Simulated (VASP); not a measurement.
These are MS2 meta-GGA, VASP's PBE PAW potentials (set 64) (plane waves; VASP) values and carry that method's errors.

A VASP calculation is set up with these files.

INCAR:
```
SYSTEM = Tm
PREC = Accurate
ENCUT = 520
EDIFF = 1E-7
NELM = 100
ALGO = Normal
LREAL = .FALSE.
LASPH = .TRUE.
ISMEAR = 1
SIGMA = 0.1
METAGGA = MS2
LMIXTAU = .TRUE.
LMAXMIX = 6
LWAVE = .FALSE.
LCHARG = .FALSE.
ISIF = 4
IBRION = 2
NSW = 30
EDIFFG = -0.01
```

File POSCAR:
```
Tm
1
    1.7703831642    -3.0663936584     0.0000000000
    1.7703831642     3.0663936584     0.0000000000
    0.0000000000     0.0000000000     5.4599801250
Tm
2
Direct
  0.3333330000   0.6666670000   0.2500000000
  0.6666670000   0.3333330000   0.7500000000
```

KPOINTS:
```
Automatic mesh
0
Gamma
12 12 7
0 0 0
```

POTCAR, in this order: Tm_3 (PBE.64 set). Program: vasp_std.

The 4f electrons are frozen in the core of the lanthanide potential, so 4f levels and their magnetism are missing. VASP counts the total energy from the potential's reference atom, computed with PBE and not MS2, so neither its size nor its sign measures cohesion.

Estimate the energy per atom (σ→0), band gap (on the k-mesh).

```
Item                                                        Result
------------------------  ----------------------------------------
energy per atom (σ→0)                       1054.4 kJ/mol of atoms
band gap (on the k-mesh)  none (metal, semimetal or under 0.01 eV)
```

### OSZICAR
```
...
DAV:   1     0.218554521499E+02   -0.10679E-03   -0.56254E-03  2026   0.604E-01    0.586E-02
DAV:   2     0.218555135592E+02    0.61409E-04   -0.18882E-04  2993   0.181E-01    0.324E-02
DAV:   3     0.218555238305E+02    0.10271E-04   -0.48403E-05  2129   0.584E-02    0.190E-02
DAV:   4     0.218555286371E+02    0.48065E-05   -0.10833E-05  2440   0.357E-02    0.555E-03
DAV:   5     0.218555234568E+02   -0.51803E-05   -0.10720E-05  1991   0.365E-02    0.417E-03
DAV:   6     0.218555237896E+02    0.33280E-06   -0.47482E-07  2366   0.800E-03    0.148E-03
DAV:   7     0.218555238246E+02    0.35021E-07   -0.20769E-07  2026   0.507E-03
   3 F= 0.21855524E+02 E0= 0.21856227E+02  d E =-.251945E-03
```

The compound is Tm in the hcp structure. This cell is one point of a volume scan, at 1.03 of the reference volume. Symmetry was kept, so distortions that lower it aren't found.
